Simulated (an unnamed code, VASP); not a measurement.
# Cross-check of Ga6AsP5 between VASP and the unnamed code, part 2 of 2

Wanted: the spread between two codes on one cell, functional and k mesh. The cell is taken from a series of runs on this material, whose earlier steps may have relaxed, scaled, displaced or heated it; both programs get it as it stands.

VASP 6.6.1 and the unnamed code.

So far: The starting structure; VASP: G0W0 gap, PBEsol.

### 3. The unnamed code: G0W0 gap, PBEsol

Level of this step: the unnamed code beside VASP: G0W0 on Kohn-Sham DFT, plane waves, PBEsol (unnamed code).

The unnamed code runs on its PAW soft_1 files.

The same cell, functional and mesh now go to the unnamed code, which takes its cutoff from its data sets.

Contents of input.yaml:

```yaml
crystal:
  lattice:
    - [3.8743988236, 0.0, 0.0]
    - [0.0, 3.8743988236, 0.0]
    - [0.0, 0.0, 16.4043047053]
  atoms:
    - { symbol: Ga, position: [0.0, 0.0, 0.0412541376] }
    - { symbol: As, position: [0.5, 0.0, 0.1296876506] }
    - { symbol: Ga, position: [0.5, 0.5, 0.2181211637] }
    - { symbol: P, position: [0.0, 0.5, 0.300410162] }
    - { symbol: Ga, position: [0.0, 0.0, 0.3828148675] }
    - { symbol: P, position: [0.5, 0.0, 0.4651022242] }
    - { symbol: Ga, position: [0.5, 0.5, 0.5473946758] }
    - { symbol: P, position: [0.0, 0.5, 0.6296876506] }
    - { symbol: Ga, position: [0.0, 0.0, 0.7119806254] }
    - { symbol: P, position: [0.5, 0.0, 0.794273077] }
    - { symbol: Ga, position: [0.5, 0.5, 0.8765604337] }
    - { symbol: P, position: [0.0, 0.5, 0.9589651392] }
kpoints:
  mp_grid: { grid: [4, 4, 2] }
hamiltonian:
  xc: pbesol
  pseudopotentials: { kind: paw, paw: { folder: soft_1 }, xc_functional: pbe }
scf:
  occupations: { method: fixed }
gw:
  n_empty_bands: 259
  ecut_chi: 60
  qp_bands: [v4, c4]
  qp_kpoints: band_edges
  screening: { model: contour_deformation }
```

Run with:

```bash
$ dft run input.yaml --threads 2 --pin off --max-ram 73728MiB --backend cuda --events-out ev --progress --plain --runs-dir out --devices 1 --max-vram 13GiB
```

Numbers of over 12 decimals in the logs are rounded to 6 here.

The program printed:

```text
GPUs: using 1 of 1 available (devices: 1).
Engine: dft, x86_64-unknown-linux-gnu
Pseudopotentials: kind: paw
Pseudopotential: Ga, paw, valence charge 13, recommended cutoff 420 eV (normal), soft_1/Ga.paw
Pseudopotential: As, paw, valence charge 15, recommended cutoff 420 eV (normal), soft_1/As.paw
Pseudopotential: P, paw, valence charge 5, recommended cutoff 420 eV (normal), soft_1/P.paw
Functional definition: PBEsol
  exchange = pbesol_x
  correlation = pbesol_c
device memory: the entry about to start is reckoned to put 3.0 GiB on a device that reports 44.7 GiB free (of which the cap on the GPU budget leaves the run 13.0 GiB)
GPU FFT provider: cuFFT
GPU libraries: cuBLAS 13.8.2, cuFFT 12.4.0, cuSOLVER 12.3.4
Crystal: 12 atoms, lattice volume = 246.244 Å³
Basis set: ecut = 420 eV, 4847 PW (Γ)
Bands: 71, of which v1, the nominal top of the filled ones, is band 59 counted from 1 (58 counted from 0)
Symmetry: 8 space group operations
Space group: P-4m2 (ITA 115), of the structure as read, at distance tolerance 6.3e-5 Å
k-points: 12 of 32
Non-local potential: Ga, projectors of the file, l = 0: 2, l = 1: 2, l = 2: 3, l = 3: 1
Non-local potential: As, projectors of the file, l = 0: 2, l = 1: 2, l = 2: 3, l = 3: 1
Non-local potential: P, projectors of the file, l = 0: 2, l = 1: 2, l = 2: 1
PAW form: soft (Blöchl's): semilocal exchange-correlation on the pseudo side does not see the compensation charge
PAW frozen core: Ga, regenerated for the run's functional, and the local potential with it (the file was generated under x = pbe(κ = 0.804, μ = 0.219515), c = pbe(β = 0.066725))
PAW frozen core: As, regenerated for the run's functional, and the local potential with it (the file was generated under x = pbe(κ = 0.804, μ = 0.219515), c = pbe(β = 0.066725))
PAW frozen core: P, regenerated for the run's functional, and the local potential with it (the file was generated under x = pbe(κ = 0.804, μ = 0.219515), c = pbe(β = 0.066725))
PAW one-centre angular grid: Ga, 590 points (default); XC on 64 Gauss nodes
PAW one-centre angular grid: As, 590 points (default); XC on 64 Gauss nodes
PAW one-centre angular grid: P, 110 points (default); XC on 64 Gauss nodes
Initial density: superposition of atomic densities (chi_scale 0.1, normalization cell, long waves kept (reshape's long-wave potential 0.44 eV rms))
Initial wavefunctions: pseudopotential atomic-orbital guess
GPU buffer pool allocated for 87480 grid points (all kernels)
GPU transforms: local potential and band sums: pruned to the plane-wave sphere, on 25×25×120
Functional: x = pbesol(κ = 0.804, μ = 0.123457), c = pbesol(β = 0.046)
SCF iter   1: F=—  HF=-30977.967209 eV  |F-HF|=—  |Δ(HF+E_count)|=         —  Δρ=4.53e-2  dr2=5.14e0  ethr=3.10e-3  ⟨swp⟩=5.7  Hψ=2924  notcnv=0  defer=93
preconditioner: auto → Resta (q_TF=auto, 2.413 Å⁻¹)  ε∞=4.2  [insulator: Δε(μ)=0.933 eV  Ē_g=13.774 eV  n_scr=60 (ndim 8)  ℏωp=24.6 eV  f_vac=0.000  ε∞_Penn≈4.2]
SCF iter   2: F=—  HF=-30977.074790 eV  |F-HF|=—  |Δ(HF+E_count)|=   8.92e-1  Δρ=2.63e-2  dr2=1.17e0  ethr=3.10e-3  ⟨swp⟩=2.7  Hψ=1120  notcnv=0  defer=99
SCF iter   3: F=—  HF=-30976.863714 eV  |F-HF|=—  |Δ(HF+E_count)|=   2.11e-1  Δρ=5.58e-3  dr2=1.85e-1  ethr=9.94e-4  ⟨swp⟩=3.2  Hψ=1663  notcnv=0  defer=103
SCF iter   4: F=—  HF=-30976.822465 eV  |F-HF|=—  |Δ(HF+E_count)|=   4.12e-2  Δρ=1.89e-3  dr2=1.46e-2  ethr=1.57e-4  ⟨swp⟩=3.2  Hψ=1558  notcnv=0  defer=118
SCF iter   5: F=—  HF=-30976.822092 eV  |F-HF|=—  |Δ(HF+E_count)|=   3.73e-4  Δρ=1.19e-3  dr2=3.04e-3  ethr=1.24e-5  ⟨swp⟩=2.2  Hψ=1628  notcnv=0  defer=119
SCF iter   6: F=—  HF=-30976.823689 eV  |F-HF|=—  |Δ(HF+E_count)|=   1.60e-3  Δρ=3.31e-4  dr2=4.95e-4  ethr=2.58e-6  ⟨swp⟩=2.2  Hψ=1453  notcnv=0  defer=120
SCF iter   7: F=—  HF=-30976.823878 eV  |F-HF|=—  |Δ(HF+E_count)|=   1.90e-4  Δρ=6.27e-5  dr2=7.45e-6  ethr=4.20e-7  ⟨swp⟩=2.0  Hψ=1515  notcnv=0  defer=120
SCF iter   8: F=—  HF=-30976.823893 eV  |F-HF|=—  |Δ(HF+E_count)|=   1.46e-5  Δρ=2.84e-5  dr2=1.41e-6  ethr=6.32e-9  ⟨swp⟩=2.8  Hψ=1518  notcnv=0  defer=116
SCF iter   9: F=—  HF=-30976.823896 eV  |F-HF|=—  |Δ(HF+E_count)|=   2.99e-6  Δρ=1.20e-5  dr2=3.24e-7  ethr=1.20e-9  ⟨swp⟩=2.0  Hψ=1491  notcnv=0  defer=116
SCF iter  10: F=-30976.823896 eV  HF=-30976.823896 eV  |F-HF|=5.59e-8  |Δ(HF+E_count)|=   3.09e-7  Δρ=4.22e-6  dr2=4.12e-8  ethr=8.47e-11  ⟨swp⟩=12.8  Hψ=3811  notcnv=0
SCF 1 converged in 10 iterations: F = -30976.823896 eV  dr2 = 4.12e-8
  greatest PAW one-centre occupation: 0.999 electrons in one spin orbital (limit 2), on the As atom at site 1 (counted from 0), in its partial waves of l = 2
device memory: the entry about to start is reckoned to put 3.6 GiB (of the 3.7 GiB reckoned in all, the device holds 0.1 GiB already) on a device that reports 44.6 GiB free (of which the cap on the GPU budget leaves the run 12.9 GiB)
NSCF: frozen V_eff on 12 k-points
[...]
k-point 1: bands = [... 55 lower, 6.7837, 6.7837, 7.0020, 7.0020, 8.5894, 8.5930, 9.1209, 9.1364, ... 8 higher]
  k-point 2: bands = [... 55 lower, 6.3749, 6.3874, 6.4320, 6.9941, 9.1519, 9.2300, 9.2738, 9.5929, ... 8 higher]
  k-point 11: bands = [... 55 lower, 4.2566, 4.2600, 4.2600, 4.3638, 9.0749, 9.2213, 9.2416, 9.3792, ... 8 higher]
--- G₀W₀: contour deformation, 6 samples at zero and on the imaginary axis and 1 off it, 32 q-points, 259 empty bands' worth ---
  eigenvalues of the whole cell's RPA ε∞ on this k-mesh (on a slab, of 1 + 4πα/V) = 11.6710, 15.1219, 15.1219; static W/v taken at q = 0 is 0.061566
  bands read: the sum over 318 bands ends inside a degenerate multiplet in 3 slots, whose members it reads at an even weight; the widest, k=0: bands 318 to 319 (counted from 1) at 1/2 each
  gw.qp_kpoints: band_edges: 8 of 12 stored k-points solved, in 1 pass; an edge of the gap read off the rows below is read off those points alone
    valence top: of the k-points left out ik 6 came nearest to being solved in a further pass, in band 59 (counted from 1, as in the quasiparticle table): it holds the edge there only if its correction is more favourable than any solved in that band by at least 1.173 eV; those differ by 0.120 eV
    conduction bottom: of the k-points left out ik 6 came nearest to being solved in a further pass, in band 60 (counted from 1, as in the quasiparticle table): it holds the edge there only if its correction is more favourable than any solved in that band by at least 0.662 eV; those differ by 0.368 eV
    ik  band        ε_KS         Σx   Σc(E_QP)       V_xc       Z   E_QP_lin       E_QP  E_QP is
     0    56      6.2807   -16.4172     1.8417   -14.3741  0.7633     6.0789     6.0794  root
     0    57      7.2080   -16.8064     1.2640   -15.4214  0.7723     7.0869     7.0870  root
     0    58      7.2424   -17.1274     1.5565   -15.4187  0.7707     7.0900     7.0902  root
     0    59      7.2424   -17.1274     1.5565   -15.4187  0.7707     7.0900     7.0902  root
     0    60      8.6244    -6.9396    -3.6891   -10.9231  0.7896     8.9198     8.9188  root
     0    61      8.7195    -7.5388    -3.7135   -11.6724  0.7849     9.1418     9.1396  root
     0    62      8.7243    -9.6170    -3.6227   -13.8723  0.7829     9.3617     9.3569  root
     0    63      8.8153    -8.8234    -3.6552   -13.0494  0.7858     9.3901     9.3861  root
     1    56      6.7837   -16.8474     1.6826   -14.9874  0.7656     6.6060     6.6063  root
     1    57      6.7837   -16.8474     1.6826   -14.9874  0.7656     6.6060     6.6063  root
     1    58      7.0020   -16.7544     1.5906   -15.0052  0.7704     6.8431     6.8434  root
     1    59      7.0020   -16.7544     1.5906   -15.0052  0.7704     6.8431     6.8434  root
     1    60      8.5894    -7.1508    -3.6689   -11.1524  0.7886     8.9235     8.9221  root
     1    61      8.5930    -7.4070    -3.6705   -11.4516  0.7872     8.9688     8.9671  root
     1    62      9.1209    -7.3396    -3.8273   -11.5825  0.7832     9.5387     9.5364  root
     1    63      9.1364    -7.4385    -3.8139   -11.7014  0.7826     9.5881     9.5854  root
     2    56      6.3749   -16.6180     1.8543   -14.5692  0.7638     6.1799     6.1804  root
     2    57      6.3874   -16.3772     1.5515   -14.6726  0.7670     6.2340     6.2343  root
     2    58      6.4320   -16.3523     1.5414   -14.6569  0.7676     6.2778     6.2780  root
     2    59      6.9941   -16.9713     1.6616   -15.1512  0.7693     6.8353     6.8356  root
     2    60      9.1519    -8.2280    -3.7485   -12.4694  0.7826     9.6480     9.6448  root
     2    61      9.2300    -8.8571    -3.7060   -13.1315  0.7819     9.8025     9.7983  root
     2    62      9.2738    -9.1864    -3.6850   -13.4782  0.7814     9.8853     9.8805  root
     2    63      9.5929    -7.8246    -3.9055   -12.1988  0.7787    10.0648    10.0615  root
[...]
11    56      4.2566   -15.5914     2.4357   -12.8824  0.7390     3.9817     3.9832  root
    11    57      4.2600   -15.7465     2.4329   -13.0287  0.7394     3.9734     3.9751  root
    11    58      4.2600   -15.7465     2.4329   -13.0287  0.7394     3.9734     3.9751  root
    11    59      4.3638   -15.4473     2.2647   -12.9100  0.7468     4.0896     4.0912  root
    11    60      9.0749    -7.3235    -3.6086   -11.2360  0.7894     9.3799     9.3788  root
    11    61      9.2213    -7.1716    -3.6701   -11.1275  0.7884     9.5081     9.5071  root
    11    62      9.2416    -7.2339    -3.6598   -11.1811  0.7887     9.5300     9.5290  root
    11    63      9.3792    -7.1035    -3.6823   -11.0445  0.7891     9.6388     9.6379  root
```

Run time: 25 s. Hardware: 1 × NVIDIA H100 80GB HBM3 (shared by up to 6 runs) with 2 threads of AMD EPYC 7R13 (Zen 3), shared host; peak memory 1.6 GiB.

The column dr2 measures how far the density is from self-consistency, as an energy; F and HF (Harris–Foulkes) agree once it is small.

### 4. Comparison

Known differences besides the potentials themselves: fixed occupations in the unnamed code, narrow Gaussian smearing in VASP; the data sets hold 118 valence electrons in the unnamed code (on its PAW soft_1 files) and 108 in VASP; the cutoff is 420 eV in the unnamed code and 430 eV in VASP; the unnamed code makes its cores anew for this functional, VASP keeps those of its PBE data sets; VASP leaves aspherical gradient terms in its spheres out (LASPH is not set), the unnamed code keeps them; the unnamed code integrates over frequency by contour deformation, VASP on a grid of NOMEGA points; the unnamed code's G0W0 levels solve the quasiparticle equation, VASP's are linearised. Total energies have different zeros and are not compared.

Both answers:

```
                   quantity  unnamed  VASP  difference
  G0W0 gap on the mesh (eV)    1.77  1.74       +0.03
Kohn-Sham gap under it (eV)    1.35  1.35        0.00
```

### 5. Summary of results

- difference in G0W0 gap on the mesh (G0W0 gap, PBEsol): 0.026 eV

In words: The difference in G0W0 gap on the mesh is 0.026 eV (G0W0 gap, PBEsol). The data sets hold unlike numbers of valence electrons (118 in the unnamed code and 108 in VASP), so part of the differences may come from the potentials. How closely two codes agree says nothing of how well the functional describes the real material.

[Lines on the potential files, build, host, timing and source positions are cut from VASP's logs without a mark.]

[Logs are printed without paths, hosts, clocks, repeated set-up lines and the standing remarks that a program may print on its own settings, such as how far it seeks lower states.]

[Hosts, paths, dates, database ids (printed as entryN), source tags and the programs' standing remarks are cut or masked in the printed files.]

[VASP runs that did not converge can be left out without a line of their own.]
